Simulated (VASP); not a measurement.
Level of theory: PBE GGA, VASP's PBE PAW potentials (set 64) (plane waves; VASP).

Input for VASP

### INCAR
```
SYSTEM = CsI
PREC = Accurate
ENCUT = 400
EDIFF = 1E-6
NELM = 100
ALGO = Normal
LREAL = .FALSE.
LASPH = .TRUE.
ISMEAR = 0
SIGMA = 0.05
GGA = PE
LMAXMIX = 4
LWAVE = .FALSE.
LCHARG = .FALSE.
ISIF = 2
```

**POSCAR**
```
CsI
1
    4.5879180000     0.0000000000     0.0000000000
    0.0000000000     4.5378690000     0.0000000000
    0.0000000000     0.0000000000     4.5305140000
Cs I
1 1
Direct
  0.0000000000   0.0000000000   0.0000000000
  0.5155000000   0.5000000000   0.5000000000
```

**KPOINTS**
```
Automatic mesh
0
Gamma
5 5 5
0 0 0
```

POTCAR, in this order: Cs_sv I (PBE.64 set). Program: vasp_std.

The resulting files:

**OSZICAR**
```
       N       E                     dE             d eps       ncg     rms          rms(c)
DAV:   1     0.819521151472E+02    0.81952E+02   -0.53448E+03   648   0.891E+02
DAV:   2     0.686092490067E+00   -0.81266E+02   -0.77304E+02   940   0.156E+02
DAV:   3    -0.547917072418E+01   -0.61653E+01   -0.61531E+01   812   0.490E+01
DAV:   4    -0.555612066278E+01   -0.76950E-01   -0.76938E-01   780   0.703E+00
DAV:   5    -0.555706011191E+01   -0.93945E-03   -0.93943E-03   820   0.756E-01    0.161E+00
DAV:   6    -0.543956025344E+01    0.11750E+00   -0.15966E-01   704   0.192E+00    0.123E+00
DAV:   7    -0.541545899904E+01    0.24101E-01   -0.13695E-01   744   0.183E+00    0.593E-01
DAV:   8    -0.541878012773E+01   -0.33211E-02   -0.94048E-03   720   0.630E-01    0.910E-02
DAV:   9    -0.541916943100E+01   -0.38930E-03   -0.81279E-04   768   0.198E-01    0.748E-02
DAV:  10    -0.541926432070E+01   -0.94890E-04   -0.13555E-04   756   0.790E-02    0.135E-02
DAV:  11    -0.541926346688E+01    0.85382E-06   -0.36166E-05   764   0.318E-02    0.540E-03
DAV:  12    -0.541926386345E+01   -0.39656E-06   -0.32928E-06   776   0.130E-02
   1 F= -.54192639E+01 E0= -.54192639E+01  d E =-.915799E-14
```

OUTCAR:
```
------------------------ aborting loop because EDIFF is reached ----------------------------------------
  FORCE on cell =-STRESS in cart. coord.  units (eV):
  Direction    XX          YY          ZZ          XY          YZ          ZX
  --------------------------------------------------------------------------------------
  Total        0.4657336      0.5882101      0.6057287      0.0000000      0.0000000      0.0000000
  in kB        7.9110301      9.9914368     10.2890119      0.0000000      0.0000000      0.0000000
  external PRESSURE =       9.3971596 kB  Pullay stress =       0.0000000 kB
  volume of cell :       94.32
      direct lattice vectors                 reciprocal lattice vectors
     4.587918000  0.000000000  0.000000000     0.217963791  0.000000000  0.000000000
     0.000000000  4.537869000  0.000000000     0.000000000  0.220367754  0.000000000
     0.000000000  0.000000000  4.530514000     0.000000000  0.000000000  0.220725507
 POSITION                                       TOTAL-FORCE (eV/Angst)
 -----------------------------------------------------------------------------------
      0.00000      0.00000      0.00000         0.059994      0.000000      0.000000
      2.36507      2.26893      2.26526        -0.059994      0.000000      0.000000
 -----------------------------------------------------------------------------------
    total drift:                               -0.000106      0.000000      0.000000
  FREE ENERGIE OF THE ION-ELECTRON SYSTEM (eV)
  ---------------------------------------------------
  free  energy   TOTEN  =        -5.4192638634 eV

  energy  without entropy=       -5.4192638634  energy(sigma->0) =       -5.41926386
```
(Selected blocks of OUTCAR.)

The compound is CsI in the CsCl type structure. The cell was not relaxed at this level, atoms are displaced from their ideal sites.
